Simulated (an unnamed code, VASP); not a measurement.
# Cross-check of InTe between VASP and the unnamed code, part 2 of 2

Wanted: the spread between two codes on one cell, functional and k mesh. The cell is taken from a series of runs on this material, whose earlier steps may have relaxed, scaled, displaced or heated it; both programs get it as it stands.

VASP 6.6.1 and the unnamed code.

So far: The structure; VASP: zone-centre phonons, PBE.

## (2) VASP: zone-centre phonons, PBE (continued)

Level of this step: PBE; plane waves and PAW (In_d, Te) (VASP).

Numbers of over 12 decimals in the logs are rounded to 6 here.

Parts of OUTCAR (step 2):

```text
ion  position               nearest neighbor table
   1  0.335  0.670  0.360-   2 2.82   3 2.86   3 2.86   3 2.88
   2  0.335  0.670  0.278-   1 2.82   4 2.86   4 2.86   4 2.88
   3  0.665  0.330  0.401-   1 2.86   1 2.86   1 2.88
   4  0.665  0.330  0.237-   2 2.86   2 2.86   2 2.88

  LATTYP: Found a base centered orthorhombic cell.
 ALAT       =     4.2517421618
 B/A-ratio  =     1.7856193892
 C/A-ratio  =     8.1143227146

 Subroutine GETGRP returns: Found  4 space group operations
 (whereof  2 operations were pure point group operations)

The static configuration has the point symmetry C_1h.
 The point group associated with its full space group is C_2v.

 Found     25 irreducible k-points:

   k-points           NKPTS =     25   k-points in BZ     NKDIM =     25   number of bands    NBANDS=     25

   dimension x,y,z NGX =    32 NGY =   32 NGZ =  252
   dimension x,y,z NGXF=    64 NGYF=   64 NGZF=  504

   ENCUT  =  500.0 eV  36.75 Ry    6.06 a.u.   7.75  7.93 62.90*2*pi/ulx,y,z

   NELECT =      38.0000    total number of electrons

 k-points in reciprocal lattice and weights: Automatic mesh
   0.00000000  0.00000000  0.00000000       0.012
   0.11111111 -0.00000000  0.00000000       0.049
   0.22222222 -0.00000000  0.00000000       0.049
   0.33333333  0.00000000  0.00000000       0.049
   0.44444444 -0.00000000  0.00000000       0.049
   0.00000000  0.11111111  0.00000000       0.025
   0.11111111  0.11111111  0.00000000       0.049
   0.22222222  0.11111111  0.00000000       0.049
   0.33333333  0.11111111  0.00000000       0.049
[...]
0.00000000  0.44444444  0.00000000       0.025
   0.11111111  0.44444444  0.00000000       0.025

 average (electrostatic) potential at core
       1-103.7285       2-103.7285       3 -96.5740       4 -96.5740

  Total        1.3614540      0.3281130      0.0185560      0.0000000      0.0000000      0.0000000
  in kB        3.9174333      0.9441088      0.0533927      0.0000000      0.0000000      0.0000000
  external PRESSURE =       1.6383116 kB  Pullay stress =       0.0000000 kB

  energy-cutoff  :      500.00
  volume of cell :      556.82
      direct lattice vectors                 reciprocal lattice vectors
     4.251742162  0.000000000  0.000000000     0.235197705  0.131717715  0.000000000
    -2.125871081  3.795996621  0.000000000     0.000000000  0.263435429  0.000000000
     0.000000000  0.000000000 34.500008000     0.000000000  0.000000000  0.028985501

 POSITION                                       TOTAL-FORCE (eV/Angst)
 -----------------------------------------------------------------------------------
      0.00000      2.54447     12.40889         0.000000      0.000434     -0.010310
      0.00000      2.54447      9.59111         0.000000      0.000434      0.010310
      2.12587      1.25153     13.82681        -0.000000     -0.000434      0.012341
      2.12587      1.25153      8.17319        -0.000000     -0.000434     -0.012341
 -----------------------------------------------------------------------------------
    total drift:                               -0.000000      0.000401      0.000052

 Eigenvectors and eigenvalues of the dynamical matrix
 ----------------------------------------------------

   1 f  =    5.932327 THz    37.273911 2PiTHz  197.881137 cm-1    24.534123 meV
             X         Y         Z           dx          dy          dz
      0.000000  2.544468 12.408892    -0.000000    0.014632   -0.651563
      0.000000  2.544468  9.591108    -0.000000    0.014632    0.651563
      2.125871  1.251528 13.826808     0.000000   -0.013633    0.273982
      2.125871  1.251528  8.173192     0.000000   -0.013633   -0.273982

   2 f  =    4.655594 THz    29.251962 2PiTHz  155.293910 cm-1    19.253982 meV
             X         Y         Z           dx          dy          dz
      0.000000  2.544468 12.408892    -0.000000    0.040678   -0.519738
      0.000000  2.544468  9.591108    -0.000000   -0.040678   -0.519738
      2.125871  1.251528 13.826808     0.000000   -0.039803    0.476060
      2.125871  1.251528  8.173192     0.000000    0.039803    0.476060

   3 f  =    4.133465 THz    25.971329 2PiTHz  137.877565 cm-1    17.094632 meV
             X         Y         Z           dx          dy          dz
      0.000000  2.544468 12.408892     0.513680    0.000000   -0.000000
      0.000000  2.544468  9.591108     0.513680    0.000000   -0.000000
      2.125871  1.251528 13.826808    -0.485935   -0.000000    0.000000
      2.125871  1.251528  8.173192    -0.485935   -0.000000    0.000000

   4 f  =    4.124075 THz    25.912330 2PiTHz  137.564347 cm-1    17.055798 meV
             X         Y         Z           dx          dy          dz
      0.000000  2.544468 12.408892    -0.000000    0.513773    0.021646
      0.000000  2.544468  9.591108    -0.000000    0.513773   -0.021646
      2.125871  1.251528 13.826808     0.000000   -0.485354   -0.000113
      2.125871  1.251528  8.173192     0.000000   -0.485354    0.000113

   5 f  =    4.013635 THz    25.218414 2PiTHz  133.880463 cm-1    16.599054 meV
             X         Y         Z           dx          dy          dz
      0.000000  2.544468 12.408892     0.509365   -0.000000    0.000000
      0.000000  2.544468  9.591108    -0.509365   -0.000000    0.000000
      2.125871  1.251528 13.826808    -0.490456    0.000000   -0.000000
      2.125871  1.251528  8.173192     0.490456   -0.000000   -0.000000

   6 f  =    3.985636 THz    25.042487 2PiTHz  132.946491 cm-1    16.483257 meV
             X         Y         Z           dx          dy          dz
      0.000000  2.544468 12.408892     0.000000    0.507023    0.042034
      0.000000  2.544468  9.591108    -0.000000   -0.507023    0.042034
      2.125871  1.251528 13.826808    -0.000000   -0.489581   -0.038366
      2.125871  1.251528  8.173192     0.000000    0.489581   -0.038366

   7 f  =    2.292369 THz    14.403377 2PiTHz   76.465185 cm-1     9.480470 meV
             X         Y         Z           dx          dy          dz
      0.000000  2.544468 12.408892     0.000000    0.006736   -0.273857
      0.000000  2.544468  9.591108    -0.000000    0.006736    0.273857
      2.125871  1.251528 13.826808     0.000000   -0.004932   -0.651869
      2.125871  1.251528  8.173192    -0.000000   -0.004932    0.651869

   8 f  =    0.979728 THz     6.155814 2PiTHz   32.680214 cm-1     4.051828 meV
             X         Y         Z           dx          dy          dz
      0.000000  2.544468 12.408892    -0.000000   -0.491186    0.003325
      0.000000  2.544468  9.591108     0.000000    0.491186    0.003325
      2.125871  1.251528 13.826808    -0.000000   -0.508641    0.003073
      2.125871  1.251528  8.173192     0.000000    0.508641    0.003073

   9 f  =    0.958263 THz     6.020943 2PiTHz   31.964207 cm-1     3.963055 meV
             X         Y         Z           dx          dy          dz
      0.000000  2.544468 12.408892     0.490456    0.000000   -0.000000
      0.000000  2.544468  9.591108    -0.490456    0.000000   -0.000000
      2.125871  1.251528 13.826808     0.509365    0.000000    0.000000
      2.125871  1.251528  8.173192    -0.509365    0.000000   -0.000000

  10 f/i=    0.005696 THz     0.035790 2PiTHz    0.190006 cm-1     0.023558 meV
             X         Y         Z           dx          dy          dz
      0.000000  2.544468 12.408892     0.485935    0.000000    0.000000
      0.000000  2.544468  9.591108     0.485935    0.000000   -0.000000
      2.125871  1.251528 13.826808     0.513680    0.000000    0.000000
      2.125871  1.251528  8.173192     0.513680    0.000000   -0.000000

  11 f/i=    0.009300 THz     0.058434 2PiTHz    0.310218 cm-1     0.038462 meV
             X         Y         Z           dx          dy          dz
      0.000000  2.544468 12.408892    -0.000000    0.485569    0.000530
      0.000000  2.544468  9.591108    -0.000000    0.485569   -0.000530
      2.125871  1.251528 13.826808    -0.000000    0.514025    0.000906
      2.125871  1.251528  8.173192    -0.000000    0.514025   -0.000906

  12 f/i=    0.081519 THz     0.512198 2PiTHz    2.719176 cm-1     0.337135 meV
             X         Y         Z           dx          dy          dz
      0.000000  2.544468 12.408892    -0.000000    0.003063    0.477592
      0.000000  2.544468  9.591108    -0.000000   -0.003063    0.477592
      2.125871  1.251528 13.826808    -0.000000    0.003315    0.521426
      2.125871  1.251528  8.173192    -0.000000   -0.003315    0.521426

 ELASTIC MODULI CONTR FROM IONIC RELAXATION (kBar)
 Direction    XX          YY          ZZ          XY          YZ          ZX
 --------------------------------------------------------------------------------
 XX         -39.1759     -3.1507      1.9332     -0.0000     -0.0000      0.0000
 YY          -3.1507    -35.6011      1.1005      0.0000      0.0000      0.0000
 ZZ           1.9332      1.1005   -111.5247      0.0000      0.0000      0.0000
 XY          -0.0000      0.0000      0.0000    -17.3619     -0.0000      0.0000
 YZ          -0.0000      0.0000      0.0000     -0.0000    -43.4588      0.0000
 ZX           0.0000      0.0000      0.0000      0.0000      0.0000    -82.5645
 --------------------------------------------------------------------------------
```

## (3) the unnamed code: zone-centre phonons, PBE

The unnamed code runs on its PAW soft_1 files.

The same cell, functional and mesh now go to the unnamed code, which takes its cutoff from its data sets.

File input.yaml:

```yaml
crystal:
  lattice:
    - [4.2517421618, 0.0, 0.0]
    - [-2.1258710809, 3.7959966211, 0.0]
    - [0.0, 0.0, 34.500008]
  atoms:
    - { symbol: In, position: [0.3351515521, 0.6703031042, 0.3596779491] }
    - { symbol: In, position: [0.3351515521, 0.6703031042, 0.2780030624] }
    - { symbol: Te, position: [0.6648484479, 0.3296968958, 0.4007769543] }
    - { symbol: Te, position: [0.6648484479, 0.3296968958, 0.2369040572] }
  periodic: [true, true, false]
kpoints:
  mp_grid: { grid: [9, 9, 1] }
hamiltonian:
  xc: pbe
  pseudopotentials: { kind: paw, paw: { folder: soft_1 } }
scf:
  occupations: { method: fixed }
output:
  eigenvalues: true
phonons:
  method: dfpt
```

Command:

```console
dft run input.yaml --threads 4 --pin off --max-ram 16384MiB --backend cpu --events-out ev --progress --plain --runs-dir out
```

What it wrote:

```text
Warning: crystal.symmetry: narrowed to the stabiliser of the run's FFT grids — unitary ops 4 → 2. A phonons.method: dfpt run fills in the rows of the dynamical matrix that it does not solve by its symmetry operations, which is exact only for operations that map its FFT grids onto themselves: filled in by any other, the frequencies could depend on the order in which like atoms are typed, or, by more than the grids' own error, on where the crystal sits among the grids' points. Excluded: 2 operations. The run can therefore solve more perturbations, solve them on more k-points, or both, and cost more. [rest of the remark cut]
Engine: dft, x86_64-unknown-linux-gnu
Pseudopotentials: kind: paw
Pseudopotential: In, paw, valence charge 13, recommended cutoff 420 eV (normal), soft_1/In.paw
Pseudopotential: Te, paw, valence charge 16, recommended cutoff 420 eV (normal), soft_1/Te.paw
Functional definition: PBE
  parameter kappa = 0.804
  parameter beta = 0.066725
  exchange = pbe_x(kappa = kappa, mu = beta*pi^2/3)
  correlation = pbe_c(beta = beta)
Crystal: 4 atoms, lattice volume = 556.816 Å³
Basis set: ecut = 420 eV, 10897 PW (Γ), exchange–correlation on 60×60×480 points (8 copies of the dense FFT grid, shifted against one another)
Bands: 35, of which v1, the nominal top of the filled ones, is band 29 counted from 1 (28 counted from 0)
Symmetry: 4 space group operations
k-points: 25 of 81 (irreducible under 2 space group operations, time reversal used)
Non-local potential: In, projectors of the file, l = 0: 2, l = 1: 2, l = 2: 2, l = 3: 1
Non-local potential: Te, projectors of the file, l = 0: 2, l = 1: 2, l = 2: 2, l = 3: 1
PAW form: soft (Blöchl's): semilocal exchange-correlation on the pseudo side does not see the compensation charge
PAW one-centre angular grid: In, 590 points (default); XC on 64 Gauss nodes
PAW one-centre angular grid: Te, 590 points (default); XC on 64 Gauss nodes
Initial density: superposition of atomic densities (neutral atoms: chi_scale 0, normalization atom)
Initial wavefunctions: pseudopotential atomic-orbital guess
Functional: x = pbe(κ = 0.804, μ = 0.219515), c = pbe(β = 0.066725)
iter 1 solved again at ethr=1.58e-3 eV; its pass at ethr=3.10e-3 eV (dr2=9.18e-1 eV) is discarded
SCF iter   1: F=—  HF=-25157.449553 eV  |F-HF|=—  |Δ(HF+E_count)|=         —  Δρ=1.04e-2  dr2=9.18e-1  ethr=1.58e-3  ⟨swp⟩=1.4  Hψ=4748  notcnv=0  defer=96
preconditioner: auto → Resta (q_TF=auto, 1.871 Å⁻¹)  ε∞=1.6  [insulator: Δε(μ)=1.614 eV  Ē_g=12.886 eV  n_scr=74 (ndim 8)  ℏωp=9.7 eV  f_vac=0.716  ε∞_Penn≈1.6  vacuum switching on, ρ_ref=1.2e-2 e/Å³]
SCF iter   2: F=—  HF=-25157.304464 eV  |F-HF|=—  |Δ(HF+E_count)|=   1.45e-1  Δρ=5.76e-3  dr2=3.06e-1  ethr=1.58e-3  ⟨swp⟩=4.2  Hψ=1585  notcnv=0  defer=100
SCF iter   3: F=—  HF=-25157.310863 eV  |F-HF|=—  |Δ(HF+E_count)|=   6.40e-3  Δρ=3.17e-3  dr2=2.40e-1  ethr=5.27e-4  ⟨swp⟩=4.0  Hψ=1781  notcnv=0  defer=100
SCF iter   4: F=—  HF=-25157.276014 eV  |F-HF|=—  |Δ(HF+E_count)|=   3.48e-2  Δρ=9.60e-4  dr2=4.17e-3  ethr=4.13e-4  ⟨swp⟩=3.0  Hψ=1117  notcnv=0  defer=100
SCF iter   5: F=—  HF=-25157.278262 eV  |F-HF|=—  |Δ(HF+E_count)|=   2.25e-3  Δρ=3.43e-4  dr2=7.61e-4  ethr=7.19e-6  ⟨swp⟩=3.3  Hψ=2063  notcnv=0  defer=100
SCF iter   6: F=—  HF=-25157.278208 eV  |F-HF|=—  |Δ(HF+E_count)|=   5.39e-5  Δρ=1.55e-4  dr2=8.82e-5  ethr=1.31e-6  ⟨swp⟩=2.3  Hψ=1426  notcnv=0  defer=100
SCF iter   7: F=—  HF=-25157.278263 eV  |F-HF|=—  |Δ(HF+E_count)|=   5.48e-5  Δρ=4.21e-5  dr2=1.51e-5  ethr=1.52e-7  ⟨swp⟩=3.4  Hψ=1919  notcnv=0  defer=100
SCF iter   8: F=—  HF=-25157.278260 eV  |F-HF|=—  |Δ(HF+E_count)|=   3.50e-6  Δρ=1.65e-5  dr2=2.27e-6  ethr=2.60e-8  ⟨swp⟩=2.2  Hψ=1530  notcnv=0  defer=99
SCF iter   9: F=—  HF=-25157.278241 eV  |F-HF|=—  |Δ(HF+E_count)|=   1.86e-5  Δρ=3.25e-6  dr2=5.54e-8  ethr=3.92e-9  ⟨swp⟩=3.5  Hψ=1895  notcnv=0  defer=97
SCF iter  10: F=—  HF=-25157.278241 eV  |F-HF|=—  |Δ(HF+E_count)|=   3.80e-9  Δρ=1.13e-6  dr2=8.18e-9  ethr=9.56e-11  ⟨swp⟩=2.9  Hψ=1628  notcnv=0  defer=96
SCF iter  11: F=—  HF=-25157.278241 eV  |F-HF|=—  |Δ(HF+E_count)|=   1.23e-9  Δρ=1.31e-7  dr2=1.66e-10  ethr=1.41e-11  ⟨swp⟩=2.9  Hψ=1705  notcnv=0  defer=96
SCF iter  12: F=-25157.278241 eV  HF=-25157.278241 eV  |F-HF|=4.73e-11  |Δ(HF+E_count)|=  1.02e-10  Δρ=3.99e-8  dr2=1.07e-11  ethr=1.00e-12  ⟨swp⟩=28.5  Hψ=8693  notcnv=0
SCF 1 converged in 12 iterations: F = -25157.278241 eV  dr2 = 1.07e-11
  greatest PAW one-centre occupation: 0.998 electrons in one spin orbital (limit 2), on the Te atom at site 3 (counted from 0), in its partial waves of l = 2
DFPT response loops at Γ: preconditioner auto → none (the input reference at scf.mixing.eps_inf says where Resta's filter doesn't serve); β = 0.50; Broyden in place of MSR1
SCF converged after 12 iterations
Free energy (F): -25157.278241 eV
Harris-Foulkes:  -25157.278241 eV  (|F-HF|=4.73e-11)
Internal energy: -25157.278241 eV  (E = F + TS)
E sigma→0 (E₀):  -25157.278241 eV
Fermi energy:    -5.472499 eV
--- Per-component energies (eV) ---
  E_band       = -1384.487595
  E_kinetic    = 779.087458
  E_local      = -117809.729808  (includes V_loc(G=0)·N_el)
  E_nonlocal   = 786.275886
  E_hartree    = 58294.154324
  E_xc         = -529.034555
  E_vxc        = -380.101493  (∫ρ·V_xc dr)
  E_paw        = -17762.074113  (= ΣΔE_a)
  E_vpaw       = -1348.328936  (= ΣTr[D̂ρ^β])
  E_aug_tail   = 0.000489  (compensation charges beyond the density's cutoff)
  E_ewald      = 51084.042080
  E_smearing   = -0.000000  (= −TS)
  E_closure    = 0.000000  (closes the sum)
  Σ components = -25157.278241   (vs F -25157.278241, Δ=0.00e0)
--- Band table (eV; the first three rows and the last of 25) ---
  k-point 0: bands = [... 25 lower, -5.6857, -5.5973, -5.5263, -5.4984, -3.8674, -2.9872, -1.5495 (-1.5495°), -1.4211 (-1.4211°), ... 2 higher]
  k-point 1: bands = [... 25 lower, -6.3424, -5.7531, -5.6345, -5.4855, -3.3132, -2.4022, -1.8997, -1.2618 (-1.2618°), ... 2 higher]
  k-point 2: bands = [... 25 lower, -7.0088, -6.0926, -5.9378, -5.5901, -3.0094, -2.8188, -1.2808 (-1.2808°), -1.0880 (-1.0880°), ... 2 higher]
  k-point 24: bands = [... 25 lower, -7.5769, -7.2772, -6.8041, -5.9961, -3.0575, -2.6731, -1.8994, -0.8390, ... 2 higher]
  ° read free of the cell's end (the report's vacuum.weakly_bound_levels)
--- Phonons (Γ-DFPT): 12 representative perturbations + reference, on 25 of 81 k-points (Σ response iterations 48) ---
  ASR residual: 8.169e-5 → 0.000e0 eV/Å²; symmetrization residual: 6.571e-5 eV/Å²
  The last average, over the group as it would stand without the narrowing to the FFT grids, took up to 1.098e-5 eV/Å² of the zone centre's force constants
  ASR residual per site (eV/Å²): 3.49e-5 5.23e-5 7.63e-5 8.17e-5
  Γ frequencies (cm⁻¹): 0.00 0.00 0.00 30.91 31.56 80.89 132.53 133.48 137.12 137.48 157.70 198.16
  non-analytic LO–TO correction: not included (Born effective charges unavailable; polar crystals: no LO–TO splitting at Γ)
```

The job ended after 2 min (4 threads of Intel Xeon Platinum 8488C (Sapphire Rapids), shared host; peak memory 2.2 GiB).

## (4) Side by side

Known differences besides the potentials themselves: fixed occupations in the unnamed code, narrow Gaussian smearing in VASP; the unnamed code cuts the interaction across the vacuum, VASP repeats the sheet without a dipole correction; the data sets hold 58 valence electrons in the unnamed code (on its PAW soft_1 files) and 38 in VASP; the cutoff is 420 eV in the unnamed code and 500 eV in VASP. Total energies have different zeros and are not compared.

Both answers:

```csv
quantity,unnamed code,VASP,difference
optical mode 1 (cm⁻¹),30.9,32.0,-1.1
optical mode 2 (cm⁻¹),31.6,32.7,-1.1
optical mode 3 (cm⁻¹),80.9,76.5,+5.79 %
optical mode 4 (cm⁻¹),132.5,132.9,-0.31 %
optical mode 5 (cm⁻¹),133.5,133.9,-0.30 %
optical mode 6 (cm⁻¹),137.1,137.6,-0.32 %
optical mode 7 (cm⁻¹),137.5,137.9,-0.29 %
optical mode 8 (cm⁻¹),157.7,155.3,+1.55 %
optical mode 9 (cm⁻¹),198.2,197.9,+0.14 %
```

Modes are paired by rising frequency, not by their patterns, so a pair may set unlike modes beside each other; they are those without the splitting of longitudinal modes. Where the cell holds vacuum, a pressure given here is an average over it and none of the material.

## (5) What came out

```
r.m.s. difference of the optical zone-centre modes, each program's sorted by frequency (zone-centre phonons, PBE) : 1.8 cm⁻¹
difference in optical mode 3 (zone-centre phonons, PBE)                                                           : +5.8 %
```

**Reading.** The r.m.s. difference of the optical zone-centre modes, each program's sorted by frequency is 1.8 cm⁻¹ (zone-centre phonons, PBE). The data sets hold unlike numbers of valence electrons (58 in the unnamed code and 38 in VASP), so part of the differences may come from the potentials. Among the rows given in per cent, the largest difference of the zone-centre phonons, PBE pair is in optical mode 3, +5.8 %. Such differences can come from data sets, numerical settings and the points named under the comparisons, not from the functional's error against experiment.

[Lines on the potential files, build, host, timing and source positions are cut from VASP's logs without a mark.]

[Logs are printed without paths, hosts, clocks, repeated set-up lines and the standing remarks that a program may print on its own settings, such as how far it seeks lower states.]

[Hosts, paths, dates, database ids (printed as entryN), source tags and the programs' standing remarks are cut or masked in the printed files.]

[VASP runs that did not converge can be left out without a line of their own.]
